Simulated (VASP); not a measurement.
# SmSb (Pm-3m) in VASP: notebook

The runs below take SmSb through single point, relaxation of cell and atoms, with PBE.

Program: VASP 6.6.1. These are calculated values, not measurements. Logs are shortened: lines on timing, memory, paths and dates and some standing lists are left out, and cuts for length are marked.

### 1 The cell of the first run

Symmetry: Pm-3m, No. 221, cubic system. The conventional cell has a = 3.813 Å, b = 3.813 Å, c = 3.813 Å, α = 90.00°, β = 90.00°, γ = 90.00°. Within 4.3 Å of Sm (site symmetry m-3m) lie 8 Sb at 3.30 Å and 6 Sm at 3.81 Å. Within 4.3 Å of Sb (site symmetry m-3m) lie 8 Sm at 3.30 Å and 6 Sb at 3.81 Å.

The cell was generated, and may not be a known phase.

### 2 Single point, PBE

Input file INCAR:

```
SYSTEM = SmSb
PREC     = Accurate       ! precision mode
ENCUT    = 500            ! plane-wave cutoff, eV
EDIFF    = 1E-6           ! SCF threshold, eV
ISMEAR   = 0              ! smearing method
SIGMA    = 0.1            ! smearing width, eV
LREAL    = .FALSE.        ! projectors in reciprocal space
LASPH    = .TRUE.         ! aspherical terms in the spheres
NELM     = 200            ! most SCF steps
ALGO     = Normal         ! electronic algorithm
ISIF     = 2              ! what is computed and relaxed
LWAVE    = .FALSE.        ! write WAVECAR
LCHARG   = .TRUE.         ! write CHGCAR
GGA      = PE             ! functional
LELF     = .TRUE.         ! ELF
LVHAR    = .TRUE.       
NBANDS   = 15             ! bands
GGA_COMPAT= .FALSE.      
LMAXMIX  = 6              ! l up to which the mixer works
```

Input file KPOINTS:

```
Automatic mesh
0
G
  4 4 4
  0 0 0
```

Input file POSCAR:

```
SmSb
1.0
    3.8126948000      0.0000000000      0.0000000000
    0.0000000000      3.8126948000      0.0000000000
    0.0000000000      0.0000000000      3.8126948000
Sm Sb
1 1
Direct
    0.0000000000      0.0000000000      0.0000000000
    0.5000000000      0.5000000000      0.5000000000
```

Potentials or basis: VASP PAW PBE potentials, release 64 (Sm_3, Sb), 4f in core.

Run with:

```
> cat potpaw_PBE.64/Sm_3/POTCAR potpaw_PBE.64/Sb/POTCAR > POTCAR
> mpirun -np 1 vasp_std > vasp.out
```

OUTCAR:

```text
SYSTEM = SmSb
   PREC = Accurate
   ENCUT = 500
   EDIFF = 1E-6
   ISMEAR = 0
   LREAL = .FALSE.
   LASPH = .TRUE.
   NELM = 200
   ISIF = 2
   GGA = PE

 ion  position               nearest neighbor table
   1  0.000  0.000  0.000-   2 3.30   2 3.30   2 3.30   2 3.30   2 3.30   2 3.30   2 3.30   2 3.30

   2  0.500  0.500  0.500-   1 3.30   1 3.30   1 3.30   1 3.30   1 3.30   1 3.30   1 3.30   1 3.30

  LATTYP: Found a simple cubic cell.
 ALAT       =     3.8126948000

  Lattice vectors:

 A1 = (   3.8126948000,   0.0000000000,   0.0000000000)
 A2 = (   0.0000000000,   3.8126948000,   0.0000000000)
 A3 = (   0.0000000000,   0.0000000000,   3.8126948000)

Analysis of symmetry for initial positions (statically):
=====================================================================
 Subroutine PRICEL returns:
 Original cell was already a primitive cell.

 Routine SETGRP: Setting up the symmetry group for a
 simple cubic supercell.

 Subroutine GETGRP returns: Found 48 space group operations
 (whereof 48 operations were pure point group operations)
 out of a pool of 48 trial point group operations.

The static configuration has the point symmetry O_h .

Analysis of symmetry for dynamics (positions and initial velocities):
=====================================================================
 Subroutine PRICEL returns:
 Original cell was already a primitive cell.

 Routine SETGRP: Setting up the symmetry group for a
 simple cubic supercell.

 Subroutine GETGRP returns: Found 48 space group operations
 (whereof 48 operations were pure point group operations)
 out of a pool of 48 trial point group operations.

The dynamic configuration has the point symmetry O_h .

 Subroutine INISYM returns: Found 48 space group operations
 (whereof 48 operations are pure point group operations),
 and found     1 'primitive' translations

----------------------------------------------------------------------------------------

                                     Primitive cell

  volume of cell :      55.4238

  direct lattice vectors                    reciprocal lattice vectors
     3.812694800  0.000000000  0.000000000     0.262281681  0.000000000  0.000000000
     0.000000000  3.812694800  0.000000000     0.000000000  0.262281681  0.000000000
     0.000000000  0.000000000  3.812694800     0.000000000  0.000000000  0.262281681

  length of vectors
     3.812694800  3.812694800  3.812694800     0.262281681  0.262281681  0.262281681

  position of ions in fractional coordinates (direct lattice)
     0.000000000  0.000000000  0.000000000
     0.500000000  0.500000000  0.500000000

  ion indices of the primitive-cell ions
   primitive index   ion index
                 1           1
                 2           2

----------------------------------------------------------------------------------------

 KPOINTS: Automatic mesh

Automatic generation of k-mesh.
 Grid dimensions read from file:
 generate k-points for:    4    4    4

 Generating k-lattice:

  Cartesian coordinates                     Fractional coordinates (reciprocal lattice)
     0.065570420  0.000000000  0.000000000     0.250000000  0.000000000  0.000000000
     0.000000000  0.065570420  0.000000000     0.000000000  0.250000000  0.000000000
     0.000000000  0.000000000  0.065570420     0.000000000  0.000000000  0.250000000

  Length of vectors
     0.065570420  0.065570420  0.065570420

  Shift w.r.t. Gamma in fractional coordinates (k-lattice)
     0.000000000  0.000000000  0.000000000

 Subroutine IBZKPT returns following result:
 ===========================================

 Found     10 irreducible k-points:

 Following reciprocal coordinates:
            Coordinates               Weight
  0.000000  0.000000  0.000000      1.000000
  0.250000  0.000000  0.000000      6.000000
  0.500000  0.000000  0.000000      3.000000
  0.250000  0.250000  0.000000     12.000000
  0.500000  0.250000  0.000000     12.000000
  0.500000  0.500000  0.000000      3.000000
  0.250000  0.250000  0.250000      8.000000
  0.500000  0.250000  0.250000     12.000000
  0.500000  0.500000  0.250000      6.000000
  0.500000  0.500000  0.500000      1.000000
   k-points           NKPTS =     10   k-points in BZ     NKDIM =     10   number of bands    NBANDS=     15
   number of dos      NEDOS =    301   number of ions     NIONS =      2
   total plane-waves  NPLWV =  21952
   dimension x,y,z NGX =    28 NGY =   28 NGZ =   28
   dimension x,y,z NGXF=    56 NGYF=   56 NGZF=   56
   ions per type =               1   1
   NGX,Y,Z   is equivalent  to a cutoff of  12.21, 12.21, 12.21 a.u.
   NGXF,Y,Z  is equivalent  to a cutoff of  24.42, 24.42, 24.42 a.u.
 SYSTEM =  SmSb
   PREC   = accura    normal or accurate (medium, high low for compatibility)
   ISTART =      0    job   : 0-new  1-cont  2-samecut
   ICHARG =      2    charge: 1-file 2-atom 10-const
   ISPIN  =      1    spin polarized calculation?
[... 64 lines left out ...]
      2     -14.5522      2.00000
      3     -14.5522      2.00000
      4     -14.5522      2.00000
      5      -4.2919      2.00000
      6       5.2759      2.00000
      7       5.2759      2.00000
      8       6.7163      0.00000
      9       6.7163      0.00000
     10       6.7163      0.00000
     11       9.5110      0.00000
     12       9.5110      0.00000
     13       9.5110      0.00000
     14       9.8578      0.00000
     15      15.1154      0.00000

 k-point     2 :       0.2500    0.0000    0.0000
  band No.  band energies     occupation
      1     -35.2479      2.00000
      2     -14.7351      2.00000
      3     -14.5334      2.00000
      4     -14.5334      2.00000
      5      -3.6544      2.00000
      6       3.0864      2.00000
      7       5.6065      2.00000
      8       5.8981      1.96312
      9       5.8981      1.96312
     10       7.7596      0.00000
     11       9.6291      0.00000
     12      10.6793      0.00000
     13      10.6793      0.00000
     14      11.9607      0.00000
     15      12.5548      0.00000

 k-point     3 :       0.5000    0.0000    0.0000
  band No.  band energies     occupation
      1     -35.2392      2.00000
      2     -14.9090      2.00000
      3     -14.5144      2.00000
      4     -14.5144      2.00000
      5      -2.7354      2.00000
      6       1.1537      2.00000
      7       5.3186      2.00000
      8       5.3186      2.00000
      9       6.0333      1.13851
     10       9.7562      0.00000
     11      10.6930      0.00000
     12      11.0656      0.00000
     13      11.9504      0.00000
     14      12.5258      0.00000
     15      12.5258      0.00000

 k-point     4 :       0.2500    0.2500    0.0000
  band No.  band energies     occupation
      1     -35.2393      2.00000
      2     -14.7179      2.00000
      3     -14.6961      2.00000
      4     -14.5172      2.00000
      5      -3.2176      2.00000
      6       3.0998      2.00000
      7       4.0242      2.00000
      8       6.0248      1.23181
      9       6.4938      0.00000
     10       8.5260      0.00000
     11       8.9281      0.00000
     12       9.1251      0.00000
     13      11.3660      0.00000
     14      12.7589      0.00000
     15      14.6612      0.00000
[... 55 lines left out ...]
 k-point     8 :       0.5000    0.2500    0.2500
  band No.  band energies     occupation
      1     -35.2225      2.00000
      2     -14.8406      2.00000
      3     -14.6658      2.00000
      4     -14.6489      2.00000
      5      -2.4145      2.00000
      6       2.4281      2.00000
      7       3.3759      2.00000
      8       5.3349      2.00000
      9       7.2499      0.00000
     10       7.3377      0.00000
     11       8.3892      0.00000
     12      11.0965      0.00000
     13      12.6858      0.00000
     14      12.7921      0.00000
     15      13.9081      0.00000

 k-point     9 :       0.5000    0.5000    0.2500
  band No.  band energies     occupation
      1     -35.2142      2.00000
      2     -14.8079      2.00000
      3     -14.8079      2.00000
      4     -14.6359      2.00000
      5      -2.1004      2.00000
      6       2.7428      2.00000
      7       2.7428      2.00000
      8       4.2971      2.00000
      9       6.8553      0.00000
     10       8.7834      0.00000
     11       8.7834      0.00000
     12      11.2602      0.00000
     13      12.1496      0.00000
     14      12.1947      0.00000
     15      14.2245      0.00000

 k-point    10 :       0.5000    0.5000    0.5000
  band No.  band energies     occupation
      1     -35.2062      2.00000
      2     -14.7791      2.00000
      3     -14.7791      2.00000
      4     -14.7791      2.00000
      5      -1.2835      2.00000
      6       2.2077      2.00000
      7       2.2077      2.00000
      8       2.2077      2.00000
      9       9.8920      0.00000
     10       9.8920      0.00000
     11       9.8920      0.00000
     12      11.3418      0.00000
     13      11.3418      0.00000
     14      13.2237      0.00000
     15      13.2237      0.00000

------------------------ aborting loop because EDIFF is reached ----------------------------------------

  FORCE on cell =-STRESS in cart. coord.  units (eV):
  Direction    XX          YY          ZZ          XY          YZ          ZX
  --------------------------------------------------------------------------------------
  -------------------------------------------------------------------------------------
  Total        0.7963689      0.7963689      0.7963689      0.0000000      0.0000000      0.0000000
  in kB       23.0212420     23.0212420     23.0212420      0.0000000      0.0000000      0.0000000
  external PRESSURE =      23.0212420 kB  Pullay stress =       0.0000000 kB

 VOLUME and BASIS-vectors are now :
 -----------------------------------------------------------------------------
  energy-cutoff  :      500.00
  volume of cell :       55.42
      direct lattice vectors                 reciprocal lattice vectors
     3.812694800  0.000000000  0.000000000     0.262281681  0.000000000  0.000000000
     0.000000000  3.812694800  0.000000000     0.000000000  0.262281681  0.000000000
     0.000000000  0.000000000  3.812694800     0.000000000  0.000000000  0.262281681

 POSITION                                       TOTAL-FORCE (eV/Angst)
 -----------------------------------------------------------------------------------
      0.00000      0.00000      0.00000         0.000000      0.000000      0.000000
      1.90635      1.90635      1.90635         0.000000      0.000000      0.000000
 -----------------------------------------------------------------------------------
    total drift:                               -0.000000      0.000000     -0.000000

  FREE ENERGIE OF THE ION-ELECTRON SYSTEM (eV)
  ---------------------------------------------------
  free  energy   TOTEN  =       -10.4654948954 eV

  energy  without entropy=      -10.4451966446  energy(sigma->0) =      -10.45534577
```

Wall time 17 s (1 thread of Intel Xeon 8259CL, shared host); peak memory 0.16 GiB.

Results:

```yaml
Free_energy: -10.4655 eV
Pressure: 2.3 GPa
Band_gap_on_the_k_mesh: zero (bands 8 and 9 overlap by 0.82 eV)
```

Levels at points of the mesh, in eV from the Fermi level:
| k point | band 5 | band 6 | band 7 | band 8 | band 9 | band 10 | band 11 | band 12 |
| --- | --- | --- | --- | --- | --- | --- | --- | --- |
| (0.00, 0.00, 0.00) | -10.34 | -0.77 | -0.77 | 0.67 | 0.67 | 0.67 | 3.47 | 3.47 |
| (0.50, 0.00, 0.00) | -8.78 | -4.89 | -0.73 | -0.73 | -0.01 | 3.71 | 4.65 | 5.02 |
| (0.50, 0.50, 0.00) | -8.66 | -2.62 | -2.62 | -0.70 | 1.76 | 1.76 | 1.86 | 2.89 |
| (0.50, 0.50, 0.50) | -7.33 | -3.84 | -3.84 | -3.84 | 3.85 | 3.85 | 3.85 | 5.30 |

Caveat: the k points lie up to 0.41 Å⁻¹ apart, too coarse for converged energies and pressures of a metal; spin-orbit coupling is left out, which moves the levels of the heavy elements; the 4f electrons are frozen in the core, so they carry no moment and show no levels.

### 3 Single point, PBE

This run uses another cell than the first one, of 28.50 Å³/atom.

Input file INCAR:

```
SYSTEM = SmSb
PREC = Accurate
ENCUT = 500
EDIFF = 1E-6
ISMEAR = 0
SIGMA = 0.1
LREAL = .FALSE.
LASPH = .TRUE.
NELM = 200
ALGO = Normal
ISIF = 2
LWAVE = .FALSE.
LCHARG = .FALSE.
GGA = PE
NBANDS = 15
GGA_COMPAT = .FALSE.
LMAXMIX = 6
```

Input file KPOINTS:

```
regular mesh
0
G
  4 4 4
  0 0 0
```

Input file POSCAR:

```
SmSb
1.0
    3.8484219409      0.0000000000      0.0000000000
    0.0000000000      3.8484219409      0.0000000000
    0.0000000000      0.0000000000      3.8484219409
Sm Sb
1 1
Direct
    0.0000000000      0.0000000000      0.0000000000
    0.5000000000      0.5000000000      0.5000000000
```

Potentials or basis: VASP PAW PBE potentials, release 64 (Sm_3, Sb), 4f in core.

Run with:

```
> cat potpaw_PBE.64/Sm_3/POTCAR potpaw_PBE.64/Sb/POTCAR > POTCAR
> mpirun -np 1 vasp_std > vasp.out
```

Run time: 16 s. Hardware: 1 thread of Intel Xeon 8259CL, shared host; peak memory 0.16 GiB.

Results (log left out):

| Quantity | Value |
| --- | --- |
| Free energy | -10.4788 eV |
| Pressure | 0.4 GPa |
| Band gap on the k mesh | zero (bands 8 and 9 overlap by 0.77 eV) |

Levels at points of the mesh, in eV from the Fermi level:
```tsv
k point	band 5	band 6	band 7	band 8	band 9	band 10	band 11	band 12
(0.00, 0.00, 0.00)	-10.22	-0.72	-0.72	0.62	0.62	0.62	3.36	3.36
(0.50, 0.00, 0.00)	-8.75	-4.79	-0.71	-0.71	0.02	3.60	4.49	5.01
(0.50, 0.50, 0.00)	-8.60	-2.59	-2.59	-0.68	1.73	1.73	1.79	2.75
(0.50, 0.50, 0.50)	-7.35	-3.73	-3.73	-3.73	3.72	3.72	3.72	5.12
```

Caveat: the k points lie up to 0.41 Å⁻¹ apart, too coarse for converged energies and pressures of a metal; spin-orbit coupling is left out, which moves the levels of the heavy elements; the 4f electrons are frozen in the core, so they carry no moment and show no levels.

### 4 Relaxation of cell and atoms, PBE

Input file INCAR:

```
SYSTEM = SmSb
ALGO = Normal
EDIFF = 1E-7
EDIFFG = -0.04
ENCUT = 500
GGA = PE
GGA_COMPAT = .FALSE.
IBRION = 2
ISIF = 3
ISMEAR = 0
LASPH = .TRUE.
LCHARG = .FALSE.
LMAXMIX = 6
LREAL = .FALSE.
LWAVE = .FALSE.
NELM = 200
NELMIN = 4
NSW = 90
PREC = Accurate
SIGMA = 0.1
```

Input file KPOINTS:

```
k-points
0
G
  4 4 4
  0 0 0
```

Input file POSCAR:

```
SmSb
1.0
    3.8126948000      0.0000000000      0.0000000000
    0.0000000000      3.8126948000      0.0000000000
    0.0000000000      0.0000000000      3.8126948000
Sm Sb
1 1
Direct
    0.0000000000      0.0000000000      0.0000000000
    0.5000000000      0.5000000000      0.5000000000
```

Run with:

```
> cat potpaw_PBE.64/Sm_3/POTCAR potpaw_PBE.64/Sb/POTCAR > POTCAR
> mpirun -np 1 vasp_std > vasp.out
```

Wall time 41 s (1 thread of Intel Xeon 8259CL, shared host); peak memory 0.17 GiB.

The run converged. Its results:

| Quantity | Value |
| --- | --- |
| Free energy | -10.4792 eV |
| Relaxed volume | 28.69 Å³/atom |
| Relaxed cell | a = 3.857 Å, b = 3.857 Å, c = 3.857 Å, α = 90.00°, β = 90.00°, γ = 90.00° |
| Space group after relaxing (to 0.1 Å) | Pm-3m (No. 221) |
| Energy gained by relaxing | 6.9 meV/atom |
| Ionic steps | 3 |
| Pressure after relaxing | 0.0 GPa |
| Band gap on the k mesh | zero (bands 8 and 9 overlap by 0.76 eV) |

The path:
| step | energy change (eV) | largest force (eV/Å) | pressure (GPa) | volume (Å³) |
| --- | --- | --- | --- | --- |
| 1 | 0.0000 | 0.0000 | 2.31 | 55.42 |
| 2 | -0.0082 | 0.0000 | -1.33 | 58.70 |
| 3 | -0.0137 | 0.0000 | 0.00 | 57.39 |

Final structure:
```
Sm Sb
1.0
     3.85717    0.00000    0.00000
     0.00000    3.85717    0.00000
     0.00000    0.00000    3.85717
Sm Sb
1 1
Direct
  0.00000 0.00000 0.00000
  0.50000 0.50000 0.50000
```

Levels at points of the mesh, in eV from the Fermi level:
| k point | band 6 | band 7 | band 8 | band 9 | band 10 | band 11 |
| --- | --- | --- | --- | --- | --- | --- |
| (0.00, 0.00, 0.00) | -0.70 | -0.70 | 0.61 | 0.61 | 0.61 | 3.34 |
| (0.50, 0.00, 0.00) | -4.77 | -0.70 | -0.70 | 0.02 | 3.58 | 4.46 |
| (0.50, 0.50, 0.00) | -2.58 | -2.58 | -0.68 | 1.72 | 1.72 | 1.77 |
| (0.50, 0.50, 0.50) | -3.70 | -3.70 | -3.70 | 3.69 | 3.69 | 3.69 |

Caveat: the k points lie up to 0.41 Å⁻¹ apart in the final cell, too coarse for converged energies and pressures of a metal; spin-orbit coupling is left out, which moves the levels of the heavy elements; the 4f electrons are frozen in the core, so they carry no moment and show no levels. Spin polarisation is off, so any magnetic state and its effect on volume and gap are missing.

### 5 Overview

| task | cell | gap on the mesh (eV) | pressure (GPa) |
| --- | --- | --- | --- |
| single point | a = 3.813 Å, 2 atoms | none | 2.3 |
| single point | a = 3.848 Å, 2 atoms | none | 0.4 |
| relaxation of cell and atoms | relaxed from a = 3.813 Å, 2 atoms | none | 0.0 |

Alike in all rows: level PBE; potentials or basis VASP PAW PBE potentials, release 64 (Sm_3, Sb), 4f in core; no spin polarisation; k mesh 4 × 4 × 4; cutoff (eV) 500; smearing gaussian 0.1 eV.

Caveats: all runs use coarse meshes; spin-orbit coupling is left out, which moves the levels of the heavy elements; the 4f electrons are frozen in the core, so they carry no moment and show no levels.

Total energies depend on the potentials used, so only differences within one code and one set of settings carry meaning.
